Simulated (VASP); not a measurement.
Calculation: r2SCAN meta-GGA, VASP's PBE PAW potentials (set 64) (plane waves; VASP 6.6.1).

VASP ran on this input.

### KPOINTS
```
Automatic mesh
0
Gamma
5 4 1
0 0 0
```

**INCAR**
```
SYSTEM = NaCl(110) slab
PREC = Normal; ENCUT = 400; LREAL = F
LASPH = T
EDIFF = 1E-6; NELM = 100; NELMIN = 4
ALGO = Normal; LMIXTAU = T
ISMEAR = 0; SIGMA = 0.05
METAGGA = R2SCAN
LWAVE = F; LCHARG = F; LORBIT = 11
LVHAR = T
DIPOL = 0.5 0.5 0.5
LDIPOL = T; IDIPOL = 3
```

### POSCAR
```
NaCl(110) slab
1
    3.9524334632     0.0000000000     0.0000000000
    0.0000000000     5.5895853526     0.0000000000
    0.0000000000     0.0000000000    26.7232198715
Na Cl
6 6
Direct
  0.0000000000   0.0000000000   0.3196497325
  0.5000000000   0.5000000000   0.3876244427
  0.0000000000   0.0000000000   0.4624531336
  0.5000000000   0.5000000000   0.5375468664
  0.0000000000   0.0000000000   0.6123755573
  0.5000000000   0.5000000000   0.6803502675
  0.5000000000   0.0000000000   0.3869808622
  0.0000000000   0.5000000000   0.3143665024
  0.5000000000   0.0000000000   0.5364103087
  0.0000000000   0.5000000000   0.4635896913
  0.5000000000   0.0000000000   0.6856334976
  0.0000000000   0.5000000000   0.6130191378
```

POTCAR, in this order: Na_pv Cl (PBE.64 set). Program: vasp_std. Read from the step before: WAVECAR.

Output of the run:

File OUTCAR:
```
 ion  position               nearest neighbor table
   1  0.000  0.000  0.320-   7 2.67   7 2.67
   2  0.500  0.500  0.388-
   3  0.000  0.000  0.462-
   4  0.500  0.500  0.538-
   5  0.000  0.000  0.612-
   6  0.500  0.500  0.680-  12 2.67  12 2.67
   7  0.500  0.000  0.387-   1 2.67   1 2.67
   8  0.000  0.500  0.314-
   9  0.500  0.000  0.536-
  10  0.000  0.500  0.464-
  11  0.500  0.000  0.686-
  12  0.000  0.500  0.613-   6 2.67   6 2.67
  LATTYP: Found a simple orthorhombic cell.
 ALAT       =     3.9524334632
 B/A-ratio  =     1.4142136496
 C/A-ratio  =     6.7612067655
 Subroutine PRICEL returns:
 Original cell was already a primitive cell.
 Subroutine GETGRP returns: Found  8 space group operations
The static configuration has the point symmetry C_2v.
 The point group associated with its full space group is D_2h.
The dynamic configuration has the point symmetry C_2v.
 Subroutine INISYM returns: Found  8 space group operations
 Subroutine IBZKPT returns following result:
 Found      9 irreducible k-points:

 Following reciprocal coordinates:
            Coordinates               Weight
  0.000000  0.000000  0.000000      1.000000
  0.200000  0.000000  0.000000      2.000000
  0.400000  0.000000  0.000000      2.000000
  0.000000  0.250000  0.000000      2.000000
  0.200000  0.250000  0.000000      4.000000
  0.400000  0.250000  0.000000      4.000000
  0.000000  0.500000  0.000000      1.000000
  0.200000  0.500000  0.000000      2.000000
  0.400000  0.500000  0.000000      2.000000
   k-points           NKPTS =      9   k-points in BZ     NKDIM =      9   number of bands    NBANDS=     50
   number of dos      NEDOS =    301   number of ions     NIONS =     12
   total plane-waves  NPLWV =  78400
   dimension x,y,z NGX =    20 NGY =   28 NGZ =  140
   dimension x,y,z NGXF=    40 NGYF=   56 NGZF=  280
   ions per type =               6   6
   PREC   = normal    normal or accurate (medium, high low for compatibility)
   ISTART =      1    job   : 0-new  1-cont  2-samecut
   ICHARG =      0    charge: 1-file 2-atom 10-const
   ISPIN  =      1    spin polarized calculation?
   LNONCOLLINEAR =      F non collinear calculations
   LSORBIT =      F    spin-orbit coupling
   INIWAV =      1    electr: 0-lowe 1-rand  2-diag
   ENCUT  =  400.0 eV  29.40 Ry    5.42 a.u.   6.45  9.12 43.58*2*pi/ulx,y,z
   NELM   =    100;   NELMIN=  4; NELMDL=  0     # of ELM steps
   EDIFF  = 0.1E-05   stopping-criterion for ELM
   LREAL  =      F    real-space projection
   NLSPLINE    = F    spline interpolate recip. space projectors
   LMAXMIX     =    2 max onsite mixed and CHGCAR
   VOSKOWN=      0    Vosko Wilk Nusair interpolation
   EDIFFG = 0.1E-04   stopping-criterion for IOM
   NSW    =      0    number of steps for IOM
   NBLOCK =      1;   KBLOCK =      1    inner block; outer block
   IBRION =     -1    ionic relax: 0-MD 1-quasi-New 2-CG
   NFREE  =      0    steps in history (QN), initial steepest desc. (CG)
   ISIF   =      2    stress and relaxation
   ISYM   =      2    0-nonsym 1-usesym 2-fastsym
   TEIN   =    0.0    initial temperature
   TEBEG  =    0.0;   TEEND  =   0.0 temperature during run
   SMASS  =  -3.00    Nose mass-parameter (am)
   PSTRESS=    0.0 pullay stress
   NELECT =      84.0000    total number of electrons
   EFERMI =   0.00;   METHOD = LEGACY
   ISMEAR =     0;   SIGMA  =   0.05  broadening in eV -4-tet -1-fermi 0-gaus
   IALGO  =     38    algorithm
   LDIAG  =      T    sub-space diagonalisation (order eigenvalues)
   IMIX   =      4    mixing-type and parameters
...
```

OSZICAR:
```
       N       E                     dE             d eps       ncg     rms          rms(c)
DAV:   1    -0.816222564603E+02   -0.81622E+02   -0.38575E-06   764   0.129E-02    0.415E-04
DAV:   2    -0.816222567072E+02   -0.24689E-06   -0.10080E-06   724   0.664E-03    0.255E-04
DAV:   3    -0.816222555751E+02    0.11320E-05   -0.33406E-07   580   0.385E-03    0.203E-04
DAV:   4    -0.816222558395E+02   -0.26432E-06   -0.43779E-07   576   0.450E-03
   1 F= -.81622256E+02 E0= -.81622256E+02  d E =-.175411E-11
```

OUTCAR:
```
------------------------ aborting loop because EDIFF is reached ----------------------------------------
  FORCE on cell =-STRESS in cart. coord.  units (eV):
  Direction    XX          YY          ZZ          XY          YZ          ZX
  --------------------------------------------------------------------------------------
  Total        0.8436656     -2.9306976     -0.6655332      0.0000000      0.0000000      0.0000000
  in kB        2.2895388     -7.9533235     -1.8061230      0.0000000      0.0000000      0.0000000
  external PRESSURE =      -2.4899693 kB  Pullay stress =       0.0000000 kB
  volume of cell :      590.38
      direct lattice vectors                 reciprocal lattice vectors
     3.952433463  0.000000000  0.000000000     0.253008687  0.000000000  0.000000000
     0.000000000  5.589585353  0.000000000     0.000000000  0.178904147  0.000000000
     0.000000000  0.000000000 26.723219871     0.000000000  0.000000000  0.037420640
 POSITION                                       TOTAL-FORCE (eV/Angst)
 -----------------------------------------------------------------------------------
      0.00000      0.00000      8.54207         0.000000      0.000000      0.010290
      1.97622      2.79479     10.35857         0.000000      0.000000     -0.197086
      0.00000      0.00000     12.35824         0.000000      0.000000      0.060440
      1.97622      2.79479     14.36498         0.000000      0.000000     -0.060440
      0.00000      0.00000     16.36465         0.000000      0.000000      0.197086
      1.97622      2.79479     18.18115         0.000000      0.000000     -0.010290
      1.97622      0.00000     10.34137         0.000000      0.000000      0.150442
      0.00000      2.79479      8.40089         0.000000      0.000000      0.067245
      1.97622      0.00000     14.33461         0.000000      0.000000      0.012141
      0.00000      2.79479     12.38861         0.000000      0.000000     -0.012141
      1.97622      0.00000     18.32233         0.000000      0.000000     -0.067245
      0.00000      2.79479     16.38185         0.000000      0.000000     -0.150442
 -----------------------------------------------------------------------------------
    total drift:                               -0.000000      0.000000      0.000000
  FREE ENERGIE OF THE ION-ELECTRON SYSTEM (eV)
  ---------------------------------------------------
  free  energy   TOTEN  =       -81.6222558395 eV

  energy  without entropy=      -81.6222558395  energy(sigma->0) =      -81.62225584

 total charge

# of ion       s       p       d       tot
------------------------------------------
    1        0.035   5.978   0.000   6.013
    2        0.037   5.981   0.000   6.019
    3        0.036   5.980   0.000   6.016
    4        0.036   5.980   0.000   6.016
    5        0.037   5.981   0.000   6.019
    6        0.035   5.978   0.000   6.013
    7        1.594   3.622   0.000   5.217
    8        1.593   3.591   0.000   5.184
    9        1.594   3.612   0.000   5.206
   10        1.594   3.612   0.000   5.206
   11        1.593   3.591   0.000   5.184
   12        1.594   3.622   0.000   5.217
--------------------------------------------------
tot          9.780  57.528   0.000  67.309
```
(Selected blocks of OUTCAR.)

This is a single-point run with the ions held fixed (NSW = 0). Its electronic loop converged, but forces of up to 0.197 eV/Å remain, so the slab is not fully relaxed at this level.

The cell is a thin slab with vacuum, built from NaCl (rock salt): (110) face.
